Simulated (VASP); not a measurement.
Data:

```
KMnF3
1.0
    4.18268     0.00000     0.00000
    0.00000     4.18268     0.00000
    0.00000     0.00000     4.18268
K Mn F
1 1 3
Cartesian
  2.09134   2.09134   2.09134
  0.00000   0.00000   0.00000
  2.09134   0.00000   0.00000
  0.00000   2.09134   0.00000
  0.00000   0.00000   2.09134
```

These are r2SCAN meta-GGA, VASP's PBE PAW potentials (set 64) (plane waves; VASP 6.6.1) values and carry that method's errors. Run with 520 eV cut-off, 7×7×7 Γ-centred mesh, Gaussian smearing of 0.010 eV, potentials K_sv Mn_pv F.

The run has a spin-polarised start, and with one Mn per cell the order is ferromagnetic. Real KMnF3 orders antiferromagnetically (G-type) at low temperature, which this cell cannot hold. Other spin orders were not tried in this run.

Task: What does the run give for the cell moment, energy per atom (σ→0)?

Result: 
cell moment: 5.00 μB
energy per atom (σ→0): -9.020 eV/atom

Task: Give the moment on each site (PAW-sphere projection).

Result: 
```
site  moment (μB)
----  -----------
K1           0.00
Mn2          4.62
F3           0.06
F4           0.06
F5           0.06
```

The absolute energy has meaning only against runs of the same code, potentials and settings.

The structure comes from a computed database's KMnF3 entry (Pm-3m); how it stands against other phases isn't given here. The cell was not relaxed at this level.
